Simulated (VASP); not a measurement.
# SiC (Moissanite 3C): the band gap up a ladder of functionals, part 3 of 7

Which functional reproduces the measured band gap of SiC (Moissanite 3C), and what does it cost? LASPH is on for some levels and off for others; the table marks which. The start is a cell from a database of measured crystal structures.

VASP 6.6.1, plane waves and PAW; the level of theory is named at each step.

So far, least gap on mesh and path (eV): step 2 (bands, level LDA) 1.29; step 3 (bands, level PBE) 1.34; step 4 (bands, level r2SCAN) 1.71.

## (5) Bands with TB-mBJ

This step: TB-mBJ; plane waves and PAW (Si, C) (VASP 6.6.1).

TB-mBJ is a local potential fitted to gaps: it costs far less than a hybrid but gives no energy.

The input, INCAR:

```
SYSTEM = SiC
PREC = Accurate
ENCUT = 520
EDIFF = 1E-06
NELM = 150
ISMEAR = 0
SIGMA = 0.02
LREAL = .FALSE.
ALGO = Normal
METAGGA = MBJ
LASPH = .TRUE.
NBANDS = 16
LORBIT = 11
LWAVE = .FALSE.
LCHARG = .FALSE.
KPAR = 4
```

The input, POSCAR:

```
SiC
1.0
    0.0000000000      2.1790000000      2.1790000000
    2.1790000000      0.0000000000      2.1790000000
    2.1790000000      2.1790000000      0.0000000000
Si C
1 1
Direct
    0.0000000000      0.0000000000      0.0000000000
    0.2500000000      0.2500000000      0.2500000000
```

The input, KPOINTS:

```
Automatic mesh
0
Gamma
5 5 5
0 0 0
```

The input, KPOINTS_OPT:

```
Line mode
16
Line-mode
Reciprocal
  0.00000000   0.00000000   0.00000000 GAMMA
  0.50000000   0.00000000   0.50000000 X

  0.50000000   0.00000000   0.50000000 X
  0.50000000   0.25000000   0.75000000 W

  0.50000000   0.25000000   0.75000000 W
  0.37500000   0.37500000   0.75000000 K

  0.37500000   0.37500000   0.75000000 K
  0.00000000   0.00000000   0.00000000 GAMMA

  0.00000000   0.00000000   0.00000000 GAMMA
  0.50000000   0.50000000   0.50000000 L

  0.50000000   0.50000000   0.50000000 L
  0.62500000   0.25000000   0.62500000 U

  0.62500000   0.25000000   0.62500000 U
  0.50000000   0.25000000   0.75000000 W

  0.50000000   0.25000000   0.75000000 W
  0.50000000   0.50000000   0.50000000 L

  0.50000000   0.50000000   0.50000000 L
  0.37500000   0.37500000   0.75000000 K

  0.62500000   0.25000000   0.62500000 U
  0.50000000   0.00000000   0.50000000 X
```

Potentials, in the order of the species: Si and C (PBE family, release 64).

The run is started by

```sh
$ mpirun -np 4 vasp_std
```

Numbers of over 12 decimals in the logs are rounded to 6 here.

The program printed:

```text
[... set-up lines as in an earlier step ...]
 entering main loop
       N       E                     dE             d eps       ncg     rms          rms(c)
DAV:   1     0.404295901996E+02    0.40430E+02   -0.40029E+03   320   0.440E+02
DAV:   2     0.192814809265E+02   -0.21148E+02   -0.20360E+02   440   0.950E+01
DAV:   3     0.187691628030E+02   -0.51232E+00   -0.51185E+00   368   0.111E+01
DAV:   4     0.187683340413E+02   -0.82876E-03   -0.82875E-03   424   0.586E-01
[...]
DAV:  42     0.230988631695E+02    0.15771E-05   -0.52690E-12   160   0.112E-05    0.593E-06
DAV:  43     0.230988644168E+02    0.12474E-05   -0.10307E-12   160   0.706E-06    0.248E-06
DAV:  44     0.230988651965E+02    0.77969E-06    0.68177E-13   160   0.477E-06
   1 F= 0.23098865E+02 E0= 0.23098865E+02  d E =-.572048E-52
 Start KPOINTS_OPT (optional k-point list driver)
k-point batch [1-10\160]
       N       E                     dE             ncg
DAV:   1     0.496765861689E+03   -0.67715E+03      328
DAV:   2     0.267225497485E+03   -0.22954E+03      408
DAV:   3     0.260248607669E+03   -0.69769E+01      360
DAV:   4     0.260235019708E+03   -0.13588E-01      448
DAV:   5     0.260234992214E+03   -0.27494E-04      352
DAV:   6     0.260234992151E+03   -0.63004E-07      360
[...]
k-point batch [151-160\160]
       N       E                     dE             ncg
DAV:   1     0.316448464081E+03   -0.34944E+04      328
DAV:   2     0.132432185309E+03   -0.18402E+03      456
DAV:   3     0.129038448052E+03   -0.33937E+01      368
DAV:   4     0.129032842231E+03   -0.56058E-02      456
DAV:   5     0.129032831418E+03   -0.10813E-04      368
DAV:   6     0.129032831390E+03   -0.27525E-07      432
```

The job ended after 21 s (4 MPI ranks of Intel Xeon Platinum 8488C (Sapphire Rapids), shared host; peak memory 0.54 GiB).

Parts of OUTCAR (step 5):

```text
  Total       10.9109753     10.9109753     10.9109753      0.0000000      0.0000000      0.0000000
  in kB      844.8361121    844.8361121    844.8361121      0.0000000      0.0000000      0.0000000
  external PRESSURE =     844.8361121 kB  Pullay stress =       0.0000000 kB

 POSITION                                       TOTAL-FORCE (eV/Angst)
 -----------------------------------------------------------------------------------
      0.00000      0.00000      0.00000         0.000000      0.000000      0.000000
      1.08950      1.08950      1.08950        -0.000000     -0.000000     -0.000000
 -----------------------------------------------------------------------------------
    total drift:                                0.000011      0.000011      0.000011

  FREE ENERGIE OF THE ION-ELECTRON SYSTEM (eV)
  ---------------------------------------------------
  free  energy   TOTEN  =        23.0988651965 eV

  energy  without entropy=       23.0988651965  energy(sigma->0) =       23.09886520

[... 2 parts as in an earlier step ...]

[... 1 further part left out ...]
[key lines of the parts left out:]
E-fermi :   8.1104
```

This functional is a potential without an energy, so its energies, forces and stress mean nothing and are not read.

Electronic bands along the path, in eV, zero at the valence-band top; v1 is the highest filled band, c1 the lowest empty one:

```csv
point,v3,v2,v1,c1,c2,c3,c4
Γ,0.00,0.00,0.00,7.01,8.00,8.00,8.00
0.53 of the way,-3.72,-2.07,-2.07,4.64,6.94,11.87,11.87
X,-7.65,-3.18,-3.18,2.35,5.13,15.64,15.64
0.47 of the way,-7.39,-3.90,-3.83,3.78,6.58,13.47,14.56
W,-6.92,-4.83,-4.46,6.11,10.31,10.50,10.51
0.47 of the way,-7.03,-5.14,-3.56,5.22,8.92,11.46,12.40
K,-7.15,-5.33,-2.60,4.05,8.57,13.07,13.61
0.47 of the way,-4.78,-3.12,-0.69,7.49,8.79,9.32,9.99
Γ,0.00,0.00,0.00,7.01,8.00,8.00,8.00
0.47 of the way,-3.85,-0.57,-0.57,6.81,8.74,8.74,10.11
L,-8.32,-1.10,-1.10,6.19,8.11,8.11,11.28
0.53 of the way,-7.73,-3.54,-1.81,5.57,9.07,10.13,12.10
U,-7.15,-5.33,-2.60,4.05,8.57,13.07,13.61
0.53 of the way,-7.03,-5.14,-3.56,5.22,8.92,11.46,12.40
W,-6.92,-4.83,-4.46,6.11,10.31,10.50,10.51
0.53 of the way,-7.72,-3.43,-2.08,6.26,7.95,10.80,12.06
L,-8.32,-1.10,-1.10,6.19,8.11,8.11,11.28
0.53 of the way,-7.73,-3.54,-1.81,5.57,9.07,10.13,12.10
K,-7.15,-5.33,-2.60,4.05,8.57,13.07,13.61
jump to U,-7.15,-5.33,-2.60,4.05,8.57,13.07,13.61
0.53 of the way,-7.51,-4.01,-3.05,2.98,5.96,14.89,15.17
X,-7.65,-3.18,-3.18,2.35,5.13,15.64,15.64
```

Of the projections kept (Si, C), the largest for each band there; the rest of the weight can lie on other orbitals:

```csv
point,v3,v2,v1,c1,c2,c3,c4
Γ,C 0.88,C 0.88,C 0.88,C 0.79,Si 0.97,Si 0.97,Si 0.97
X,Si 0.62,C 0.60,C 0.60,Si 0.53,Si 0.88,C 0.60,C 0.60
W,Si 0.65,C 0.62,Si 0.50,C 0.96,C 0.54,Si 0.68,Si 0.73
K,Si 0.63,C 0.54,C 0.62,Si 0.55,C 0.54,C 0.51,C 0.72
Γ,C 0.88,C 0.88,C 0.88,C 0.79,Si 0.97,Si 0.97,Si 0.97
L,Si 0.58,C 0.73,C 0.73,Si 0.57,Si 0.89,Si 0.89,C 0.93
```

The electronic bands as a text plot (rows in eV, shown from -8.0 to 8.0 only):

```
    7.7 |++ +       +        ++++++        +         +++ ++   +
    7.0 |+++ +                   ++++++
    6.3 |     +    +  +     +          +++++      +++++++++
    5.7 |   +  +  +  +     +                +    +         +   +
    5.0 |       ++  +  +  +                  +  +           +   +
    4.3 |    ++         ++                    ++             +
    3.7 |          +                                          +
    3.0 |      +                                               +
    2.3 |       +++                                             +
    1.7 |
    1.0 |
    0.3 |
   -0.3 |**                   ********
   -1.0 | **                **  *     ******           ***
   -1.7 |   *              *  **    *      **         ** ***
   -2.3 |   ***          **                  ***     **   * **
   -3.0 |      ***      *    * *     *      *   *   *         ***
   -3.7 |    *    **   *      *                    * *     *
   -4.3 |     *     ***     *         *      *   ** *          *
   -5.0 |            ****  * *                ******        * *
   -5.7 |      *         ** *                                *
   -6.3 |                  *           *
   -7.0 |       *   *******                   *******       ***
   -7.7 |        ***                    *   **       *     *   **
         Γ       X    W  K        Γ      L     U  W     L   K|U X
```

The gap is 2.35 eV, indirect, from Γ to X. Against LDA that is +1.06 eV; this run took 2.8 times the core time. The gap lies -0.05 eV from the measured 2.40 eV.

## (6) Bands with LAK

This step: LAK; plane waves and PAW (Si, C) (VASP 6.6.1).

LAK is a meta-GGA built to open gaps without exact exchange.

INCAR, as its differences from that of step 5:

```diff
@@ -4,3 +4,3 @@
 EDIFF = 1E-06
-NELM = 150
+NELM = 100
 ISMEAR = 0
@@ -9,3 +9,3 @@
 ALGO = Normal
-METAGGA = MBJ
+METAGGA = LAK
 LASPH = .TRUE.
```

POSCAR is that of step 5.

KPOINTS is that of step 5.

KPOINTS_OPT is that of step 5.

The run is started by

```sh
$ mpirun -np 4 vasp_std
```

The program printed:

```text
[... set-up lines as in an earlier step ...]
 entering main loop
       N       E                     dE             d eps       ncg     rms          rms(c)
DAV:   1     0.257115815310E+01    0.25712E+01   -0.40619E+03   320   0.445E+02
DAV:   2    -0.186243066580E+02   -0.21195E+02   -0.20405E+02   432   0.960E+01
DAV:   3    -0.191352083507E+02   -0.51090E+00   -0.51044E+00   384   0.112E+01
DAV:   4    -0.191361440217E+02   -0.93567E-03   -0.93566E-03   440   0.637E-01
[...]
DAV:  11    -0.141842750089E+02   -0.70742E-04   -0.13146E-04   392   0.676E-02    0.326E-02
DAV:  12    -0.141842763521E+02   -0.13431E-05   -0.74329E-06   416   0.176E-02    0.608E-03
DAV:  13    -0.141842767843E+02   -0.43226E-06   -0.31082E-07   328   0.332E-03
   1 F= -.14184277E+02 E0= -.14184277E+02  d E =-.445694E-12
 Start KPOINTS_OPT (optional k-point list driver)
k-point batch [1-10\160]
       N       E                     dE             ncg
DAV:   1     0.498219552457E+03   -0.67570E+03      328
DAV:   2     0.259468595565E+03   -0.23875E+03      408
DAV:   3     0.251582062811E+03   -0.78865E+01      352
DAV:   4     0.251562091808E+03   -0.19971E-01      432
DAV:   5     0.251562037892E+03   -0.53916E-04      368
DAV:   6     0.251562037717E+03   -0.17473E-06      368
[...]
k-point batch [151-160\160]
       N       E                     dE             ncg
DAV:   1     0.307522399888E+03   -0.35033E+04      336
DAV:   2     0.117350116229E+03   -0.19017E+03      456
DAV:   3     0.113693538428E+03   -0.36566E+01      360
DAV:   4     0.113685654585E+03   -0.78838E-02      464
DAV:   5     0.113685629316E+03   -0.25269E-04      376
DAV:   6     0.113685629210E+03   -0.10586E-06      448
```

The job ended after 29 s (4 MPI ranks; peak memory 0.52 GiB; 1.9 min of CPU time).

From OUTCAR (step 6):

```text
  Total        0.1855397      0.1855397      0.1855397      0.0000000      0.0000000     -0.0000000
  in kB       14.3663255     14.3663255     14.3663255      0.0000000      0.0000000     -0.0000000
  external PRESSURE =      14.3663255 kB  Pullay stress =       0.0000000 kB

 POSITION                                       TOTAL-FORCE (eV/Angst)
 -----------------------------------------------------------------------------------
      0.00000      0.00000      0.00000         0.000000      0.000000      0.000000
      1.08950      1.08950      1.08950        -0.000000     -0.000000     -0.000000
 -----------------------------------------------------------------------------------
    total drift:                                0.000002      0.000002      0.000002

  FREE ENERGIE OF THE ION-ELECTRON SYSTEM (eV)
  ---------------------------------------------------
  free  energy   TOTEN  =       -14.1842767843 eV

  energy  without entropy=      -14.1842767843  energy(sigma->0) =      -14.18427678

[... 2 parts as in an earlier step ...]

[... 1 further part left out ...]
[key lines of the parts left out:]
E-fermi :   8.1221
```

The electronic bands at the labelled points (eV, zero at the valence-band top; v1 is the highest filled band, c1 the lowest empty one):

```csv
point,v3,v2,v1,c1,c2,c3,c4
Γ,0.00,0.00,0.00,7.42,8.09,8.09,8.09
0.53 of the way,-3.89,-2.19,-2.19,4.62,7.06,12.09,12.09
X,-8.08,-3.35,-3.35,2.18,5.23,15.71,15.71
0.47 of the way,-7.80,-4.12,-4.05,3.69,6.75,13.57,15.16
W,-7.30,-5.11,-4.72,6.15,10.53,10.62,10.92
0.47 of the way,-7.42,-5.43,-3.76,5.21,9.20,11.53,12.86
K,-7.54,-5.63,-2.73,3.97,8.83,13.14,13.96
0.47 of the way,-5.03,-3.30,-0.70,7.52,9.15,9.27,10.39
Γ,0.00,0.00,0.00,7.42,8.09,8.09,8.09
0.47 of the way,-4.06,-0.59,-0.59,7.05,8.78,8.78,10.55
L,-8.77,-1.13,-1.13,6.41,8.05,8.05,11.66
0.53 of the way,-8.15,-3.73,-1.89,5.54,9.43,10.13,12.47
U,-7.54,-5.63,-2.73,3.97,8.83,13.14,13.96
0.53 of the way,-7.42,-5.43,-3.76,5.21,9.20,11.53,12.86
W,-7.30,-5.11,-4.72,6.15,10.53,10.62,10.92
0.53 of the way,-8.14,-3.61,-2.19,6.25,8.15,10.97,12.45
L,-8.77,-1.13,-1.13,6.41,8.05,8.05,11.66
0.53 of the way,-8.15,-3.73,-1.89,5.54,9.43,10.13,12.47
K,-7.54,-5.63,-2.73,3.97,8.83,13.14,13.96
jump to U,-7.54,-5.63,-2.73,3.97,8.83,13.14,13.96
0.53 of the way,-7.94,-4.23,-3.21,2.85,6.10,14.98,15.25
X,-8.08,-3.35,-3.35,2.18,5.23,15.71,15.71
```

Of the projections kept (Si, C), the largest for each band there; the rest of the weight can lie on other orbitals:

```csv
point,v3,v2,v1,c1,c2,c3,c4
Γ,C 0.88,C 0.88,C 0.88,C 0.76,Si 0.98,Si 0.98,Si 0.98
X,Si 0.65,C 0.58,C 0.58,Si 0.56,Si 0.88,C 0.59,C 0.59
W,Si 0.68,C 0.61,Si 0.52,C 0.96,Si 0.70,C 0.52,Si 0.77
K,Si 0.66,C 0.52,C 0.61,Si 0.57,C 0.51,Si 0.50,C 0.58
Γ,C 0.88,C 0.88,C 0.88,C 0.76,Si 0.98,Si 0.98,Si 0.98
L,Si 0.61,C 0.72,C 0.72,Si 0.60,Si 0.91,Si 0.91,C 0.93
```

The electronic bands as a text plot (rows in eV, shown from -8.0 to 8.1 only):

```
    7.8 |+          +        +  +++++    +++          ++++    +
    7.1 | ++ +                       ++
    6.4 |     +    +        +          +++++      ++ ++++++    +
    5.7 |   +  +  +  ++    +                +    +  +      +
    5.1 |       ++  +  +  +                  +  +               +
    4.4 |    +          ++                    +             ++
    3.7 |     +                                +              +
    3.1 |      +   +                                           +
    2.4 |       +++                                             +
    1.7 |
    1.1 |
    0.4 |
   -0.3 |**                   ********
   -1.0 | **                **  *     *****             **
   -1.6 |  **              *   *    *      **         ** ***
   -2.3 |   ***          **   *            * **      *    * *
   -3.0 |      **       *    * *     *      *  *    * *      ***
   -3.6 |    *   ***   *      *                 *  * *     *    *
   -4.3 |     *     * *     *                *   *             *
   -5.0 |            **    * *        *          ****       * *
   -5.7 |              ****                   ***            *
   -6.3 |      *            *          *
   -7.0 |             *   **                      *
   -7.7 |       *  *** ***              *    ***** **       ****
         Γ       X    W  K        Γ      L     U  W     L   K|U X
```

The gap is 2.18 eV, indirect, from Γ to X. Against LDA that is +0.89 eV; this run took 3.8 times the core time. The gap lies -0.22 eV from the measured 2.40 eV.

## (7) Starting orbitals for the hybrid

This step: PBE; plane waves and PAW (Si, C) (VASP 6.6.1).

A hybrid converges badly from random orbitals, so a cheap semilocal run writes a WAVECAR on the same mesh first.

The input, INCAR:

```
SYSTEM = SiC
PREC = Accurate
ENCUT = 520
EDIFF = 1E-05
NELM = 100
ISMEAR = 0
SIGMA = 0.02
LREAL = .FALSE.
ALGO = Normal
GGA = PE
NBANDS = 10
LORBIT = 11
LWAVE = .TRUE.
LCHARG = .FALSE.
KPAR = 4
```

POSCAR is that of step 6.

KPOINTS is that of step 6.

The run is started by

```sh
$ mpirun -np 4 vasp_std
```

The program printed:

```text
[... set-up lines as in an earlier step ...]
 entering main loop
       N       E                     dE             d eps       ncg     rms          rms(c)
DAV:   1     0.203967816668E+01    0.20397E+01   -0.38162E+03   208   0.667E+02
DAV:   2    -0.163238531211E+02   -0.18364E+02   -0.17181E+02   252   0.106E+02
DAV:   3    -0.168981607107E+02   -0.57431E+00   -0.57251E+00   234   0.159E+01
DAV:   4    -0.169006416993E+02   -0.24810E-02   -0.24808E-02   230   0.126E+00
DAV:   5    -0.169006536763E+02   -0.11977E-04   -0.11977E-04   238   0.744E-02    0.883E+00
DAV:   6    -0.150841137349E+02    0.18165E+01   -0.67716E+00   208   0.126E+01    0.391E+00
DAV:   7    -0.150299516554E+02    0.54162E-01   -0.38276E-01   236   0.381E+00    0.179E+00
DAV:   8    -0.150222568145E+02    0.76948E-02   -0.20622E-02   200   0.105E+00    0.163E-01
DAV:   9    -0.150224445930E+02   -0.18778E-03   -0.13296E-03   246   0.228E-01    0.113E-01
DAV:  10    -0.150225603085E+02   -0.11572E-03   -0.22264E-04   214   0.989E-02    0.230E-02
DAV:  11    -0.150225617638E+02   -0.14554E-05   -0.37544E-05   210   0.335E-02
   1 F= -.15022562E+02 E0= -.15022562E+02  d E =-.130556E-21
 writing wavefunctions
```

Wall time 2.2 s (4 MPI ranks); peak memory 0.49 GiB; 6.4 s of CPU time.

OUTCAR, selected parts (step 7):

```text
   k-points           NKPTS =     10   k-points in BZ     NKDIM =     10   number of bands    NBANDS=     10

   NELECT =       8.0000    total number of electrons

 E-fermi :   8.2569

 k-point     1 :       0.0000    0.0000    0.0000
  band No.  band energies     occupation
      1      -7.2852      2.00000
      2       8.1270      2.00000
      3       8.1270      2.00000
      4       8.1270      2.00000
      5      14.3576      0.00000
      6      15.4172      0.00000
      7      15.4172      0.00000
      8      15.4172      0.00000
      9      22.6165      0.00000
    ...

  Total        0.4330694      0.4330694      0.4330694     -0.0000000     -0.0000000      0.0000000
  in kB       33.5325324     33.5325324     33.5325324     -0.0000000     -0.0000000      0.0000000
  external PRESSURE =      33.5325324 kB  Pullay stress =       0.0000000 kB

 POSITION                                       TOTAL-FORCE (eV/Angst)
 -----------------------------------------------------------------------------------
      0.00000      0.00000      0.00000         0.000000      0.000000      0.000000
      1.08950      1.08950      1.08950        -0.000000     -0.000000     -0.000000
 -----------------------------------------------------------------------------------
    total drift:                                0.000000      0.000000      0.000000

  FREE ENERGIE OF THE ION-ELECTRON SYSTEM (eV)
  ---------------------------------------------------
  free  energy   TOTEN  =       -15.0225617638 eV

  energy  without entropy=      -15.0225617638  energy(sigma->0) =      -15.02256176

[... 8 parts as in an earlier step ...]

[... 8 further parts left out ...]
```

The gap is read on the k-mesh alone, so it is an upper bound where the band edges lie off the mesh. At this level the cell is under a pressure of 3.4 GPa, so at these settings it is away from equilibrium.

A gap read on the k-mesh alone can miss the band edges.

This step gave:

- SCF cycles: 11
- bands: 10
- free energy (TOTEN): -15.02 eV
- Fermi energy: 8.257 eV
- pressure: 3.353 GPa
- conduction bottom at k: 0.4, 0.4, 0
- least direct gap at k: 0.4, 0.4, 0
- gap on the k-mesh: 1.810 eV
- least direct gap on the k-mesh: 4.789 eV

(Part 3 of 7 ends here.)

[Lines on the potential files, build, host, timing and source positions are cut from VASP's logs without a mark.]

[Logs are printed without paths, hosts, clocks, repeated set-up lines and the standing remarks that a program may print on its own settings, such as how far it seeks lower states.]

[Hosts, paths, dates, database ids (printed as entryN), source tags and the programs' standing remarks are cut or masked in the printed files.]

[A measured line is paired with the nearest computed mode of its activity, which favours agreement.]

[In band tables of VASP the shares of atoms and orbitals are scaled to a sum of 1 inside the atoms' spheres.]
